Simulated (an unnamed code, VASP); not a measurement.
# Zn16Si25P6O81 (glassy 57SiO2-36ZnO-7P2O5 (mol %)): VASP beside the unnamed code, part 2 of 2

Wanted: the spread between two codes on one cell, functional and k mesh. Of the first pair: The structure shown is the start of the unnamed-code relaxation below; VASP solves that cell, so the two are compared at the walk's first step.

VASP 6.6.1 and the unnamed code.

So far: Set-up; the unnamed code: relaxation, revPBE; VASP: single point, revPBE, start cell, pair 1.

**4. Comparison**

Known differences besides the potentials themselves: fixed occupations in the unnamed code, narrow Gaussian smearing in VASP; the cutoff is 420 eV in the unnamed code and 520 eV in VASP (PREC = Accurate, projectors in real space); the unnamed code makes its cores anew for this functional, VASP keeps those of its PBE data sets. Total energies have different zeros and are not compared.

Forces on 10 of the 128 atoms, those with the largest forces and the largest differences (eV/Å; atoms numbered as in POSCAR):

| atom | unnamed code x, y, z | VASP x, y, z |
| --- | --- | --- |
| Si7 | 1.473, -3.450, -3.688 | 1.501, -3.447, -3.693 |
| Si10 | -1.841, 2.403, -3.557 | -1.892, 2.368, -3.603 |
| Si12 | -1.349, -4.363, 0.367 | -1.330, -4.412, 0.330 |
| Si19 | 0.643, 0.033, -4.594 | 0.634, 0.053, -4.589 |
| Si23 | -1.242, -4.299, -0.848 | -1.244, -4.311, -0.839 |
| O53 | 2.180, 3.927, 0.713 | 2.198, 3.927, 0.665 |
| O55 | -1.487, -0.363, 0.070 | -1.286, -0.222, 0.010 |
| O94 | -2.752, 1.057, 1.352 | -2.531, 1.031, 1.200 |
| O106 | -1.513, 0.432, -1.598 | -1.333, 0.404, -1.408 |
| O113 | -4.030, -1.285, 1.462 | -4.065, -1.268, 1.499 |

The forces differ by 55 meV/Å r.m.s., which is 4.1 % of the r.m.s. force of 1.342 eV/Å (both taken over all components).

**5. The unnamed code: relaxation, revPBE**

This run makes the geometry at which the two programs are then compared. The cell compared in this pair holds 1810.12 Å³, against 1758.28 Å³ for the pair before.

The structure compared here is the end of the unnamed-code relaxation.

This is the run of step 2 again, met here at its other cell.

**6. VASP: single point, revPBE, relaxed cell, pair 2**

The same cell, functional and mesh now go to VASP, with its own data sets.

Input file INCAR:

```
SYSTEM = Zn16Si25P6O81
PREC = Accurate
ENCUT = 600
EDIFF = 1E-06
NELM = 120
ISMEAR = 0
SIGMA = 0.01
LREAL = Auto
ALGO = Normal
GGA = RE
NBANDS = 496
LORBIT = 11
LWAVE = .FALSE.
LCHARG = .FALSE.
ISIF = 2
LASPH = .TRUE.
GGA_COMPAT = .FALSE.
EFERMI = MIDGAP
NCORE = 4
```

Input file POSCAR:

```
Zn16Si25P6O81
1.0
   12.3917700000     -0.3108420000      0.0441160000
   -0.3108420000     12.0984600000     -0.0043850000
    0.0441160000     -0.0043850000     12.0817530000
Si Zn P O
25 16 6 81
Direct
    0.9507300000      0.5327100000      0.5183600000
    0.4500700000      0.1953900000      0.4245700000
    0.7965800000      0.8330700000      0.9809700000
    0.9336500000      0.7786300000      0.4422900000
    0.1762900000      0.7816600000      0.4794200000
    0.6398100000      0.2032900000      0.2431400000
    0.5625100000      0.3090600000      0.6360600000
    0.6853100000      0.0942600000      0.7197900000
    0.4803100000      0.9243700000      0.7480200000
    0.1019800000      0.2165900000      0.0843500000
    0.0948700000      0.0924800000      0.7298600000
    0.3211700000      0.0934000000      0.8404800000
    0.5254700000      0.0774200000      0.0807100000
    0.0366900000      0.8799000000      0.8823600000
    0.8798900000      0.4931200000      0.0966500000
    0.4786700000      0.5153200000      0.7767900000
    0.0294200000      0.3017600000      0.8384900000
    0.1426000000      0.5497200000      0.3675900000
    0.1993700000      0.9805700000      0.0502800000
    0.1673400000      0.7365200000      0.7395800000
    0.0844200000      0.1303200000      0.4828900000
    0.1346600000      0.4805900000      0.6840000000
    0.8615600000      0.2304800000      0.1416300000
    0.9086600000      0.8093600000      0.1969100000
    0.7349300000      0.0824900000      0.9577800000
    0.7596300000      0.8729400000      0.5965400000
    0.2699900000      0.9947000000      0.3271000000
    0.3024600000      0.3540200000      0.2469900000
    0.6876800000      0.5621700000      0.2608700000
    0.8325300000      0.1359900000      0.5078900000
[... 92 atom lines left out ...]
    0.8784200000      0.8793500000      0.5025000000
    0.6075900000      0.1256600000      0.9750400000
    0.0916400000      0.0572000000      0.5991400000
    0.5708100000      0.7629900000      0.0403600000
    0.3772200000      0.5169100000      0.8618800000
    0.8394200000      0.5111800000      0.9671100000
```

Input file KPOINTS:

```
Automatic mesh
0
Gamma
1 1 1
0 0 0
```

Potentials, in the order of the species: Si, Zn, P and O (PBE family, release 64).

Launch:

```sh
$ mpirun -np 16 vasp_gam
```

Numbers of over 12 decimals in the logs are rounded to 6 here.

Log:

```text
[banner, memory and clock lines left out]
running   16 mpi-ranks, on    1 nodes
[...]
[... a notice as in an earlier step ...]

 LDA part: xc-table for (Slater+PW92), standard interpolation
 POSCAR, INCAR and KPOINTS ok, starting setup
[...]
entering main loop
       N       E                     dE             d eps       ncg     rms          rms(c)
DAV:   1     0.141599019270E+05    0.14160E+05   -0.43127E+05   992   0.210E+03
DAV:   2     0.158147381635E+04   -0.12578E+05   -0.12058E+05  1104   0.576E+02
DAV:   3    -0.782220234878E+03   -0.23637E+04   -0.22926E+04  1064   0.257E+02
DAV:   4    -0.968308442425E+03   -0.18609E+03   -0.18413E+03  1168   0.794E+01
[...]
DAV:  19    -0.841934052951E+03    0.10609E-04   -0.68919E-05  1440   0.662E-02    0.109E-02
DAV:  20    -0.841934059989E+03   -0.70378E-05   -0.10108E-04  1152   0.244E-02    0.100E-02
DAV:  21    -0.841934059617E+03    0.37215E-06   -0.72060E-06  1064   0.164E-02
   1 F= -.84193406E+03 E0= -.84193406E+03  d E =0.000000E+00
```

OUTCAR, selected parts (step 6):

```text
  FREE ENERGIE OF THE ION-ELECTRON SYSTEM (eV)
  ---------------------------------------------------
  free  energy   TOTEN  =      -841.9340596172 eV

  energy  without entropy=     -841.9340596172  energy(sigma->0) =     -841.93405962
```

The run ends at a pressure of -0.32 GPa, with forces up to 0.23 eV/Å.

**7. Side by side**

What differs besides the data sets and the points named for the pairs above, as far as they apply: the cutoff is 420 eV in the unnamed code and 600 eV in VASP (PREC = Accurate, projectors in real space). Total energies have different zeros and are not compared.

Both answers:

| quantity | unnamed code | VASP | difference |
| --- | --- | --- | --- |
| pressure (GPa) | 0.01 | -0.32 | +0.33 |
| gap on the k mesh (eV) | 3.062 | 3.045 | +0.017 |

Forces on 7 of the 128 atoms, those with the largest forces and the largest differences (eV/Å; atoms numbered as in POSCAR):

| atom | unnamed code x, y, z | VASP x, y, z |
| --- | --- | --- |
| O70 | 0.001, -0.004, 0.000 | 0.043, 0.062, -0.151 |
| O80 | -0.007, -0.007, -0.001 | -0.068, -0.020, -0.147 |
| O91 | -0.008, 0.003, 0.004 | -0.189, 0.104, 0.070 |
| O94 | 0.011, 0.000, 0.000 | 0.157, -0.009, -0.100 |
| O97 | -0.004, -0.010, -0.003 | -0.077, 0.189, -0.003 |
| O106 | 0.011, 0.003, 0.006 | 0.142, -0.002, 0.131 |
| O126 | -0.013, 0.008, -0.002 | -0.123, 0.123, -0.047 |

The forces differ by 46 meV/Å r.m.s., where the r.m.s. force is 0.005 eV/Å in the unnamed code and 0.047 eV/Å in VASP: the atoms lie near their places of rest in the unnamed code, so a percentage would say little (all taken over all components). A gap on the mesh is an upper bound, since the band edges may lie between its points.

**8. Outcome**

| Item | Value |
| --- | --- |
| r.m.s. force difference (single point, revPBE, start cell, pair 1) | 4.1 % of the r.m.s. force |
| r.m.s. force difference (single point, revPBE, relaxed cell, pair 2) | 46 meV/Å |

**Reading.** The r.m.s. force difference is 46 meV/Å (single point, revPBE, relaxed cell, pair 2), beyond the 12 meV/Å picked in this series as the mark of a large difference. What causes the difference of the single point, revPBE, start cell, pair 1 pair stays open here. What causes the difference of the single point, revPBE, relaxed cell, pair 2 pair stays open here. How closely two codes agree says nothing of how well the functional describes the real material.

[Lines on the potential files, build, host, timing and source positions are cut from VASP's logs without a mark.]

[Logs are printed without paths, hosts, clocks, repeated set-up lines and the standing remarks that a program may print on its own settings, such as how far it seeks lower states.]

[Hosts, paths, dates, database ids (printed as entryN), source tags and the programs' standing remarks are cut or masked in the printed files.]

[VASP runs that did not converge can be left out without a line of their own.]
